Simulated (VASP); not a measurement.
Level of theory: optB88-vdW, VASP's PBE PAW potentials (set 64) (plane waves; VASP).

VASP input:

**INCAR**
```
SYSTEM = Mg
PREC = Accurate
ENCUT = 520
EDIFF = 1E-6
NELM = 100
ALGO = Normal
LREAL = .FALSE.
LASPH = .TRUE.
ISMEAR = 1
SIGMA = 0.1
GGA = BO
PARAM1 = 0.1833333333
PARAM2 = 0.22
LUSE_VDW = .TRUE.
AGGAC = 0.0
LWAVE = .FALSE.
LCHARG = .FALSE.
IBRION = 2
ISIF = 3
NSW = 60
EDIFFG = -0.01
```

**POSCAR**
```
Mg
1
    1.6050000000    -2.7799420000     0.0000000000
    1.6050000000     2.7799420000     0.0000000000
    0.0000000000     0.0000000000     5.2100000000
Mg
2
Direct
  0.3333330000   0.6666670000   0.2500000000
  0.6666670000   0.3333330000   0.7500000000
```

### KPOINTS
```
Automatic mesh
0
Gamma
12 12 7
0 0 0
```

POTCAR, in this order: Mg (PBE.64 set). Program: vasp_std.

Output of the run:

### OSZICAR
```
       N       E                     dE             d eps       ncg     rms          rms(c)
DAV:   1     0.290515410760E+01    0.29052E+01   -0.12733E+03   918   0.465E+02
DAV:   2     0.193327907531E+00   -0.27118E+01   -0.24203E+01  1254   0.275E+01
DAV:   3     0.170421104438E+00   -0.22907E-01   -0.22857E-01  1314   0.317E+00
DAV:   4     0.170356416973E+00   -0.64687E-04   -0.64688E-04  1284   0.142E-01
DAV:   5     0.170356216540E+00   -0.20043E-06   -0.20037E-06  1290   0.704E-03    0.847E-01
DAV:   6     0.158159471234E+00   -0.12197E-01   -0.47507E-03  1134   0.574E-01    0.561E-01
DAV:   7     0.146707912734E+00   -0.11452E-01   -0.20383E-02   984   0.126E+00    0.454E-02
DAV:   8     0.146630351606E+00   -0.77561E-04   -0.14881E-04  1260   0.117E-01    0.100E-02
DAV:   9     0.146622145162E+00   -0.82064E-05   -0.76007E-06  1266   0.295E-02    0.288E-03
DAV:  10     0.146621435818E+00   -0.70934E-06   -0.12676E-06  1050   0.119E-02
   1 F= 0.14662144E+00 E0= 0.14678358E+00  d E =0.146621E+00
       N       E                     dE             d eps       ncg     rms          rms(c)
DAV:   1     0.141643141643E+00   -0.49790E-02   -0.18079E-02  1230   0.842E-01    0.464E-02
DAV:   2     0.141595097324E+00   -0.48044E-04   -0.79535E-05  1080   0.665E-02    0.314E-02
DAV:   3     0.141554022966E+00   -0.41074E-04   -0.68319E-05  1116   0.723E-02    0.186E-03
DAV:   4     0.141554634644E+00    0.61168E-06   -0.22063E-07   972   0.415E-03
   2 F= 0.14155463E+00 E0= 0.14157053E+00  d E =-.506680E-02
       N       E                     dE             d eps       ncg     rms          rms(c)
DAV:   1     0.140668511385E+00   -0.88551E-03   -0.71975E-03  1206   0.535E-01    0.278E-02
DAV:   2     0.140650384428E+00   -0.18127E-04   -0.31409E-05  1092   0.419E-02    0.187E-02
DAV:   3     0.140634064468E+00   -0.16320E-04   -0.26742E-05  1116   0.451E-02    0.116E-03
DAV:   4     0.140634464321E+00    0.39985E-06   -0.83764E-08   690   0.260E-03
   3 F= 0.14063446E+00 E0= 0.14048227E+00  d E =-.598697E-02
       N       E                     dE             d eps       ncg     rms          rms(c)
DAV:   1     0.140632793029E+00   -0.12714E-05   -0.19802E-05  1212   0.290E-02    0.134E-03
DAV:   2     0.140632796544E+00    0.35148E-08   -0.77928E-08   624   0.218E-03
   4 F= 0.14063280E+00 E0= 0.14048762E+00  d E =-.598864E-02
       N       E                     dE             d eps       ncg     rms          rms(c)
DAV:   1     0.140190277994E+00   -0.44252E-03   -0.17988E-03  1254   0.226E-01    0.130E-02
DAV:   2     0.140185218197E+00   -0.50598E-05   -0.93907E-06  1050   0.234E-02    0.885E-03
DAV:   3     0.140181691344E+00   -0.35269E-05   -0.49009E-06  1128   0.184E-02    0.397E-04
DAV:   4     0.140181666614E+00   -0.24730E-07   -0.11958E-08   576   0.956E-04
   5 F= 0.14018167E+00 E0= 0.13993303E+00  d E =-.451130E-03
       N       E                     dE             d eps       ncg     rms          rms(c)
DAV:   1     0.140124843583E+00   -0.56848E-04   -0.42084E-04  1260   0.109E-01    0.706E-03
DAV:   2     0.140123504934E+00   -0.13386E-05   -0.22714E-06  1056   0.115E-02    0.481E-03
DAV:   3     0.140122571905E+00   -0.93303E-06   -0.13560E-06   876   0.941E-03
   6 F= 0.14012257E+00 E0= 0.13986216E+00  d E =-.510225E-03
       N       E                     dE             d eps       ncg     rms          rms(c)
DAV:   1     0.140121019199E+00   -0.24857E-05   -0.13378E-05  1272   0.196E-02    0.139E-03
DAV:   2     0.140120971144E+00   -0.48055E-07   -0.72059E-08   654   0.207E-03
   7 F= 0.14012097E+00 E0= 0.13985882E+00  d E =-.511825E-03
       N       E                     dE             d eps       ncg     rms          rms(c)
DAV:   1     0.140095195234E+00   -0.25824E-04   -0.15071E-04  1164   0.788E-02    0.393E-03
DAV:   2     0.140095077085E+00   -0.11815E-06   -0.62584E-07   966   0.635E-03
   8 F= 0.14009508E+00 E0= 0.13982905E+00  d E =-.258941E-04
```

File OUTCAR:
```
------------------------ aborting loop because EDIFF is reached ----------------------------------------
  FORCE on cell =-STRESS in cart. coord.  units (eV):
  Direction    XX          YY          ZZ          XY          YZ          ZX
  --------------------------------------------------------------------------------------
  Total        0.0015144      0.0015144      0.0028380      0.0000000      0.0000000     -0.0000000
  in kB        0.0537108      0.0537108      0.1006535      0.0000000      0.0000000     -0.0000000
  external PRESSURE =       0.0693584 kB  Pullay stress =       0.0000000 kB
  volume of cell :       45.17
      direct lattice vectors                 reciprocal lattice vectors
     1.600170951 -2.771577838 -0.000000000     0.312466615 -0.180402655 -0.000000000
     1.600170951  2.771577838  0.000000000     0.312466615  0.180402655 -0.000000000
     0.000000000  0.000000000  5.092905852     0.000000000 -0.000000000  0.196351558
 POSITION                                       TOTAL-FORCE (eV/Angst)
 -----------------------------------------------------------------------------------
      1.60017      0.92386      1.27323        -0.000000      0.000000      0.000000
      1.60017     -0.92386      3.81968         0.000000     -0.000000      0.000000
 -----------------------------------------------------------------------------------
    total drift:                                0.000001     -0.000006      0.000001
  FREE ENERGIE OF THE ION-ELECTRON SYSTEM (eV)
  ---------------------------------------------------
  free  energy   TOTEN  =         0.1400950771 eV

  energy  without entropy=        0.1392969845  energy(sigma->0) =        0.13982905

 reached required accuracy - stopping structural energy minimisation
```
(Selected blocks of OUTCAR.)

File CONTCAR:
```
Mg
   1.00000000000000
     1.6001709510103312   -2.7715778376191977   -0.0000000000000000
     1.6001709510103312    2.7715778376191977    0.0000000000000000
     0.0000000000000000    0.0000000000000000    5.0929058522286299
  Mg
     2
Direct
     0.3333330000000032    0.6666669999999968    0.2500000000000000
     0.6666669999999968    0.3333330000000032    0.7500000000000000
```

Energy and stress use the plane-wave basis of the starting cell.

The compound is Mg in the hcp structure. This run relaxes it. Symmetry was kept, so distortions that lower it aren't found.
